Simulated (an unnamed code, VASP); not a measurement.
**NbRe2 (NbRe2 in the C11b ordering) in two plane-wave programs**

Wanted: the spread between two codes on one cell, functional and k mesh. The cell is generated by rule, not measured, and may not be a known phase. The cell is taken from a series of runs on this material, whose earlier steps may have relaxed, scaled, displaced or heated it; both programs get it as it stands.

Method: plane waves, with VASP 6.6.1 beside it; PBEsol, in the unnamed code.

The structure was built from a prototype and need not be the compound's stable phase.

### Step 1. The starting structure

The structure is tetragonal, space group I4/mmm (No. 139). Conventional cell: a = 3.161 Å, b = 3.161 Å, c = 9.483 Å, α = 90.00°, β = 90.00°, γ = 90.00°. Nearest to Nb lie 8 Re at 2.74 Å. Nearest to Re lie 4 Nb at 2.74 Å and 4 Re at 2.74 Å. Farther neighbours are not listed.

As a file:

```xyz
3
Lattice="3.1609 0.0000 0.0000 0.0000 3.1609 0.0000 1.5805 1.5805 4.7414" Properties=species:S:1:pos:R:3 pbc="T T T"
Nb    0.0000    0.0000    0.0000
Re    3.1609    3.1609    3.1609
Re    1.5805    1.5805    1.5805
```

### Step 2. VASP: single point, PBEsol

A single point takes one fixed geometry, so differences don't come from the geometry; what else differs is listed under the comparison.

Lines of VASP's logs that name or quote its potential files are left out.

File INCAR:

```
SYSTEM = NbRe2
PREC = Accurate ; ENCUT = 520
EDIFF = 1E-6 ; ISMEAR = 0
SIGMA = 0.1 ; LREAL = .FALSE.
LASPH = .TRUE. ; NELM = 60
ALGO = Normal ; ISIF = 2
LWAVE = .FALSE. ; LCHARG = .TRUE.
GGA = PS ; LELF = .TRUE.
LVHAR = .TRUE. ; NBANDS = 20
```

File POSCAR:

```
NbRe2
1.0
    3.1609400000      0.0000000000      0.0000000000
    0.0000000000      3.1609400000      0.0000000000
    1.5804700000      1.5804700000      4.7414100000
Nb Re
1 2
Direct
    0.0000000000      0.0000000000      0.0000000000
    0.6666666700      0.6666666700      0.6666666700
    0.3333333300      0.3333333300      0.3333333300
```

File KPOINTS:

```
Automatic mesh
0
G
  6 6 6
  0 0 0
```

The projector-augmented-wave data sets are Nb_sv and Re (PBE family, release 64).

The run is started by

```
$ mpirun -np 1 vasp_std > vasp.out
```

Numbers of over 12 decimals in the logs are rounded to 6 here.

What it wrote:

```text
[banner, memory and clock lines left out]
POSCAR found type information on POSCAR NbRe
 POSCAR found :  2 types and       3 ions
|                                                                             |
|                                                                             |
|     You enforced a specific xc type in the INCAR file but a different       |
|     [... a line on the potential file left out ...]
|     I HOPE YOU KNOW WHAT YOU ARE DOING!                                     |
|                                                                             |

 LDA part: xc-table for (Slater+PW92), standard interpolation
 POSCAR, INCAR and KPOINTS ok, starting setup
 FFT: planning ... GRIDC
 FFT: planning ... GRID_SOFT
 FFT: planning ... GRID
 WAVECAR not read
 entering main loop
N       E                     dE             d eps       ncg     rms          rms(c)
DAV:   1     0.163726870534E+03    0.16373E+03   -0.13828E+04  2376   0.164E+03
DAV:   2    -0.272182708313E+02   -0.19095E+03   -0.18334E+03  2132   0.568E+02
DAV:   3    -0.390003961650E+02   -0.11782E+02   -0.11089E+02  2396   0.126E+02
DAV:   4    -0.398810255245E+02   -0.88063E+00   -0.85034E+00  2264   0.239E+01
DAV:   5    -0.399869825382E+02   -0.10596E+00   -0.10395E+00  2184   0.694E+00    0.408E+01
DAV:   6    -0.382534879271E+02    0.17335E+01   -0.37450E+00  2312   0.374E+01    0.129E+01
DAV:   7    -0.379633859966E+02    0.29010E+00   -0.28871E+00  2368   0.147E+01    0.577E+00
DAV:   8    -0.377373621622E+02    0.22602E+00   -0.94494E-01  2344   0.147E+01    0.118E+00
DAV:   9    -0.377332251882E+02    0.41370E-02   -0.64159E-02  2040   0.229E+00    0.156E-01
DAV:  10    -0.377330420011E+02    0.18319E-03   -0.40003E-03  2272   0.718E-01    0.840E-02
DAV:  11    -0.377330920622E+02   -0.50061E-04   -0.33179E-04  2312   0.160E-01    0.664E-02
DAV:  12    -0.377331089800E+02   -0.16918E-04   -0.57963E-05  2312   0.946E-02    0.150E-02
DAV:  13    -0.377331062492E+02    0.27308E-05   -0.12150E-05  2136   0.333E-02    0.376E-03
DAV:  14    -0.377331063314E+02   -0.82160E-07   -0.49922E-07  1184   0.105E-02
   1 F= -.37733106E+02 E0= -.37725508E+02  d E =-.151965E-01
```

From OUTCAR (step 2):

```text
 ion  position               nearest neighbor table
   1  0.000  0.000  0.000-   2 2.74   3 2.74   2 2.74   2 2.74   3 2.74   3 2.74   2 2.74   3 2.74
                             3 3.16   2 3.16
   2  0.667  0.667  0.667-   1 2.74   3 2.74   1 2.74   1 2.74   1 2.74   3 2.74   3 2.74   3 2.74
                             3 3.16   1 3.16
   3  0.333  0.333  0.333-   1 2.74   2 2.74   1 2.74   1 2.74   1 2.74   2 2.74   2 2.74   2 2.74
                             2 3.16   1 3.16

----------------------------------------------------------------------------------------

  volume of cell :      47.3740

  direct lattice vectors                    reciprocal lattice vectors
     3.160940000  0.000000000  0.000000000     0.316361589  0.000000000 -0.105453863
     0.000000000  3.160940000  0.000000000     0.000000000  0.316361589 -0.105453863
     1.580470000  1.580470000  4.741410000     0.000000000  0.000000000  0.210907726

 Following reciprocal coordinates:
            Coordinates               Weight
  0.000000  0.000000  0.000000      1.000000
  0.166667  0.000000 -0.000000      8.000000
  0.333333  0.000000  0.000000      8.000000
  0.500000  0.000000  0.000000      4.000000
  0.166667  0.166667 -0.000000      8.000000
  0.333333  0.166667  0.000000     16.000000
  0.500000  0.166667 -0.000000     16.000000
 -0.333333  0.166667 -0.000000     16.000000
 -0.166667  0.166667  0.000000      4.000000
  0.333333  0.333333  0.000000      8.000000
  0.500000  0.333333  0.000000     16.000000
 -0.333333  0.333333  0.000000      4.000000
  0.500000  0.500000  0.000000      2.000000
  0.000000  0.000000  0.166667      2.000000
  0.333333  0.000000  0.166667      4.000000
  0.500000  0.000000  0.166667      8.000000
 -0.333333  0.000000  0.166667      8.000000
 -0.166667  0.000000  0.166667      8.000000
  0.333333  0.333333  0.166667      8.000000
  0.500000  0.333333  0.166667      8.000000
[...]
17      11.1310      0.00000
     18      11.5921      0.00000
     19      11.5957      0.00000
     20      12.8283      0.00000

 k-point    15 :       0.3333    0.0000    0.1667
  band No.  band energies     occupation
      1     -45.1845      2.00000
      2     -21.4570      2.00000
      3     -21.3740      2.00000
      4     -21.1294      2.00000
      5       2.6014      2.00000
      6       3.9788      2.00000
      7       4.6251      2.00000
      8       6.7899      2.00000
      9       6.8273      2.00000
     10       6.8973      2.00000
     11       7.4685      2.00000
     12       7.8457      2.00000
     13       8.1084      2.00000
     14       8.3671      2.00000
     15       9.0804      2.00000
     16       9.4701      1.99902
     17       9.8631      0.02380
     18      12.1798      0.00000
     19      14.5810      0.00000
     20      14.8138      0.00000

 k-point    16 :       0.5000    0.0000    0.1667
  band No.  band energies     occupation
      1     -45.1757      2.00000
      2     -21.5542      2.00000
      3     -21.3621      2.00000
      4     -21.1216      2.00000
      5       3.2807      2.00000
      6       3.7623      2.00000
      7       4.9169      2.00000
      8       5.8332      2.00000
      9       6.3614      2.00000
     10       6.3982      2.00000
     11       7.6540      2.00000
     12       8.4510      2.00000
     13       8.6879      2.00000
     14       9.3532      2.00000
     15      10.3870      0.00000
     16      10.4992      0.00000
     17      10.8296      0.00000
     18      12.0359      0.00000
     19      12.0875      0.00000
     20      13.6324      0.00000

 k-point    17 :      -0.3333    0.0000    0.1667
  band No.  band energies     occupation
      1     -45.1841      2.00000
      2     -21.4553      2.00000
      3     -21.3781      2.00000
      4     -21.1286      2.00000
      5       2.8295      2.00000
      6       3.7262      2.00000
      7       4.9626      2.00000
      8       5.2609      2.00000
      9       5.9893      2.00000
     10       6.5131      2.00000
     11       7.4125      2.00000
     12       8.5236      2.00000
     13       9.1953      2.00000
     14       9.4736      1.99884
     15      10.4154      0.00000
     16      10.8173      0.00000
     17      10.9371      0.00000
     18      11.5243      0.00000
     19      12.4601      0.00000
     20      13.0765      0.00000

 [... further k-points ...]

------------------------ aborting loop because EDIFF is reached ----------------------------------------

  FORCE on cell =-STRESS in cart. coord.  units (eV):
  Direction    XX          YY          ZZ          XY          YZ          ZX
  --------------------------------------------------------------------------------------
  augment    35.78440    35.78440    35.53273     0.00000     0.00005     0.00005
  -------------------------------------------------------------------------------------
  Total       -1.7037705     -1.7037705     -1.6691699      0.0000000      0.0000000     -0.0000000
  in kB      -57.6211158    -57.6211158    -56.4509302      0.0000000      0.0000000     -0.0000000
  external PRESSURE =     -57.2310539 kB  Pullay stress =       0.0000000 kB

 VOLUME and BASIS-vectors are now :
 -----------------------------------------------------------------------------
  energy-cutoff  :      520.00
  volume of cell :       47.37
      direct lattice vectors                 reciprocal lattice vectors
     3.160940000  0.000000000  0.000000000     0.316361589  0.000000000 -0.105453863
     0.000000000  3.160940000  0.000000000     0.000000000  0.316361589 -0.105453863
     1.580470000  1.580470000  4.741410000     0.000000000  0.000000000  0.210907726

 POSITION                                       TOTAL-FORCE (eV/Angst)
 -----------------------------------------------------------------------------------
      0.00000      0.00000      0.00000         0.000000     -0.000000      0.000000
      3.16094      3.16094      3.16094         0.000000      0.000000     -0.108156
      1.58047      1.58047      1.58047        -0.000000     -0.000000      0.108156
 -----------------------------------------------------------------------------------
    total drift:                                0.000000     -0.000000     -0.000000

  FREE ENERGIE OF THE ION-ELECTRON SYSTEM (eV)
  ---------------------------------------------------
  free  energy   TOTEN  =       -37.7331063314 eV

  energy  without entropy=      -37.7179098684  energy(sigma->0) =      -37.72550810

[... 7 further parts left out ...]
```

The data set Re keeps the semicore shell frozen, which is cheaper and a little less accurate.

### Step 3. The unnamed code: single point, PBEsol

The unnamed code runs on its default PAW (the set named soft_2) files.

The same cell, functional, mesh and smearing now go to the unnamed code, which takes its cutoff from its data sets.

File input.yaml:

```yaml
crystal:
  lattice:
    - [3.16094, 0.0, 0.0]
    - [0.0, 3.16094, 0.0]
    - [1.58047, 1.58047, 4.74141]
  atoms:
    - { symbol: Nb, position: [0.0, 0.0, 0.0] }
    - { symbol: Re, position: [0.66666667, 0.66666667, 0.66666667] }
    - { symbol: Re, position: [0.33333333, 0.33333333, 0.33333333] }
kpoints:
  mp_grid: { grid: [6, 6, 6] }
hamiltonian:
  xc: pbesol
scf:
  occupations: { method: gaussian, width: 0.1 }
output:
  forces: true
  stress: true
  eigenvalues: true
```

The run is started by

```
$ dft run input.yaml --threads 4 --pin off --max-ram 8192MiB --backend cpu --events-out ev --progress --plain --runs-dir out
```

What it wrote:

```text
Engine: dft, x86_64-unknown-linux-gnu
Pseudopotentials: kind: paw
Pseudopotential: Nb, paw, valence charge 13, recommended cutoff 420 eV (normal), Nb.paw
Pseudopotential: Re, paw, valence charge 15, recommended cutoff 420 eV (normal), Re.paw
Functional definition: PBEsol
  exchange = pbesol_x
  correlation = pbesol_c
Crystal: 3 atoms, lattice volume = 47.374 Å³
Basis set: ecut = 420 eV, 963 PW (Γ), exchange–correlation on 48×48×72 points (8 copies of the dense FFT grid, shifted against one another)
Bands: 26, of which v1, the nominal top of the filled ones, is band 22 counted from 1 (21 counted from 0)
Symmetry: 16 space group operations
Space group: I4/mmm (ITA 139), of the structure as read, at distance tolerance 3.6e-5 Å
k-points: 30 of 216
Non-local potential: Nb, projectors of the file, l = 0: 3, l = 1: 2, l = 2: 2, l = 3: 1
Non-local potential: Re, projectors of the file, l = 0: 3, l = 1: 2, l = 2: 2, l = 3: 1
PAW form: soft (Blöchl's): semilocal exchange-correlation on the pseudo side does not see the compensation charge
PAW frozen core: Nb, regenerated for the run's functional, and the local potential with it (the file was generated under x = pbe(κ = 0.804, μ = 0.219515), c = pbe(β = 0.066725))
PAW frozen core: Re, regenerated for the run's functional, and the local potential with it (the file was generated under x = pbe(κ = 0.804, μ = 0.219515), c = pbe(β = 0.066725))
PAW one-centre angular grid: Nb, 590 points (default); XC on 64 Gauss nodes
PAW one-centre angular grid: Re, 590 points (default); XC on 64 Gauss nodes
Initial density: superposition of atomic densities (neutral atoms: chi_scale 0, normalization atom), corrected by the library's trained network
Initial wavefunctions: pseudopotential atomic-orbital guess
Functional: x = pbesol(κ = 0.804, μ = 0.123457), c = pbesol(β = 0.046)
SCF iter   1: F=—  HF=-25969.968637 eV  |F-HF|=—  |Δ(HF+E_count)|=         —  Δρ=4.94e-3  dr2=4.70e-3  ethr=1.77e-3  ⟨swp⟩=4.9  Hψ=2899  notcnv=0
preconditioner: auto → Kerker (q_TF=auto, 2.685 Å⁻¹)  [metal: Δε(μ)=0.093 eV  Ē_g=4.874 eV  σ=0.100 eV  W_gap=0.49  n_scr=12 (ndim 8)  ℏωp=23.5 eV  f_vac=0.000  D(μ)=2.97/eV (n_scr^D=32)]
SCF iter   2: F=—  HF=-25969.969495 eV  |F-HF|=—  |Δ(HF+E_count)|=   8.58e-4  Δρ=2.78e-3  dr2=1.54e-3  ethr=1.09e-5  ⟨swp⟩=1.7  Hψ=1156  notcnv=0
SCF iter   3: F=—  HF=-25969.969327 eV  |F-HF|=—  |Δ(HF+E_count)|=   1.68e-4  Δρ=2.09e-4  dr2=2.00e-5  ethr=3.58e-6  ⟨swp⟩=2.0  Hψ=1047  notcnv=0
SCF iter   4: F=—  HF=-25969.969321 eV  |F-HF|=—  |Δ(HF+E_count)|=   5.28e-6  Δρ=4.30e-5  dr2=9.07e-7  ethr=4.65e-8  ⟨swp⟩=2.4  Hψ=1154  notcnv=0
iter 5 did not close the SCF: its close was put off for the readings that it lacked (scf_convergence_deferred on its scf_iter line)
SCF iter   5: F=-25969.969321 eV  HF=-25969.969321 eV  |F-HF|=4.81e-8  |Δ(HF+E_count)|=   1.99e-7  Δρ=9.02e-6  dr2=6.96e-8  ethr=2.11e-9  ⟨swp⟩=2.0  Hψ=1047  notcnv=0
SCF iter   6: F=-25969.969321 eV  HF=-25969.969321 eV  |F-HF|=1.44e-9  |Δ(HF+E_count)|=   1.24e-8  Δρ=1.92e-6  dr2=2.30e-9  ethr=1.62e-10  ⟨swp⟩=3.1  Hψ=2653  notcnv=0
SCF 1 converged in 6 iterations: F = -25969.969321 eV  dr2 = 2.30e-9
  greatest PAW one-centre occupation: 0.999 electrons in one spin orbital (limit 2), on the Re atom at site 2 (counted from 0), in its partial waves of l = 0
SCF converged after 6 iterations
Free energy (F): -25969.969321 eV
Harris-Foulkes:  -25969.969321 eV  (|F-HF|=1.44e-9)
Internal energy: -25969.954436 eV  (E = F + TS)
E sigma→0 (E₀):  -25969.961879 eV
Entropy (-TS):   -0.014885 eV (-4.962 meV/atom)
Fermi energy:    22.218588 eV
--- Per-component energies (eV) ---
  E_band       = -236.805991
  E_kinetic    = 1475.502782
  E_local      = -2272.411481  (includes V_loc(G=0)·N_el)
  E_nonlocal   = 222.903576
  E_hartree    = 778.479247
  E_xc         = -976.556478
  E_vxc        = -820.111204  (∫ρ·V_xc dr)
  E_paw        = -20079.406168  (= ΣΔE_a)
  E_vpaw       = -399.648064  (= ΣTr[D̂ρ^β])
  E_aug_tail   = -0.000139  (compensation charges beyond the density's cutoff)
  E_ewald      = -5119.121007
  E_core_change = 0.655232  (= ΣΔE_core)
  E_smearing   = -0.014885  (= −TS)
  E_closure    = 0.000000  (closes the sum)
  Σ components = -25969.969321   (vs F -25969.969321, Δ=0.00e0)
--- Forces (eV/Å), atoms counted from 1 ---
  atom   1  Nb    -0.00000000    -0.00000000     0.00000000
  atom   2  Re     0.00000000     0.00000000    -0.14964603
  atom   3  Re    -0.00000000     0.00000000     0.14964603
  max |Σ_I F_I| component: 2.78e-17 eV/Å
--- Stress (GPa, compression-positive) ---
       -5.502562       0.000000       0.000000
        0.000000      -5.502562       0.000000
        0.000000       0.000000      -5.314593
  P = ⅓ Tr σ = -5.4399 GPa (-54.399 kbar)
--- Band table (eV; the first three rows and the last of 30) ---
  k-point 0: bands = [... 18 lower, 20.2062, 20.2561, 22.1506, 22.1506, 23.1945, 23.1945, 23.6409, 23.6678]
  k-point 1: bands = [... 18 lower, 20.1582, 20.3673, 21.5946, 21.5946, 23.1865, 23.3755, 23.6632, 24.0991]
  k-point 2: bands = [... 18 lower, 20.0604, 20.6680, 21.0712, 21.0712, 22.4148, 22.4178, 23.8074, 25.3992]
  k-point 29: bands = [... 18 lower, 19.3565, 21.2708, 22.3720, 23.3762, 23.5427, 23.7322, 23.7986, 25.3001]
```

Run time: 0.47 s. Hardware: 4 threads of Intel Xeon 6975P-C (Granite Rapids), shared host; peak memory 0.4 GiB.

Reading the cycles: dr2 is the Hartree energy of the density residual (eV), the measure of convergence; HF is the Harris–Foulkes estimate of the energy, which meets the free energy F at convergence.

The run ends at a pressure of -5.44 GPa, with forces up to 0.15 eV/Å.

### Step 4. Differences

Known differences besides the potentials themselves: the data sets hold 43 valence electrons in the unnamed code (on its default PAW (the set named soft_2) files) and 27 in VASP; the cutoff is 420 eV in the unnamed code and 520 eV in VASP; the unnamed code makes its cores anew for this functional, VASP keeps those of its PBE data sets. Total energies have different zeros and are not compared.

Both answers:

| quantity | unnamed code | VASP | difference |
| --- | --- | --- | --- |
| pressure (GPa) | -5.44 | -5.72 | +0.28 |

Forces (eV/Å; atoms numbered as in POSCAR):

| atom | unnamed code x, y, z | VASP x, y, z |
| --- | --- | --- |
| Nb1 | 0.000, 0.000, 0.000 | 0.000, 0.000, 0.000 |
| Re2 | 0.000, 0.000, -0.150 | 0.000, 0.000, -0.108 |
| Re3 | 0.000, 0.000, 0.150 | 0.000, 0.000, 0.108 |

The forces differ by 20 meV/Å r.m.s., which is 38.4 % of the r.m.s. force of 0.051 eV/Å (both taken over all components).

### Step 5. What came out

```yaml
r_m_s_force_difference_single_point_pbesol: 20 meV/Å
```

What this shows: The r.m.s. force difference is 20 meV/Å (single point, PBEsol), beyond the 12 meV/Å picked in this series as the mark of a large difference. The data sets hold unlike numbers of valence electrons (43 in the unnamed code and 27 in VASP), so part of the differences may come from the potentials. What causes the difference of the single point, PBEsol pair stays open here. How closely two codes agree says nothing of how well the functional describes the real material.

[Lines on the potential files, build, host, timing and source positions are cut from VASP's logs without a mark.]

[Logs are printed without paths, hosts, clocks, repeated set-up lines and the standing remarks that a program may print on its own settings, such as how far it seeks lower states.]

[Hosts, paths, dates, database ids (printed as entryN), source tags and the programs' standing remarks are cut or masked in the printed files.]

[VASP runs that did not converge can be left out without a line of their own.]
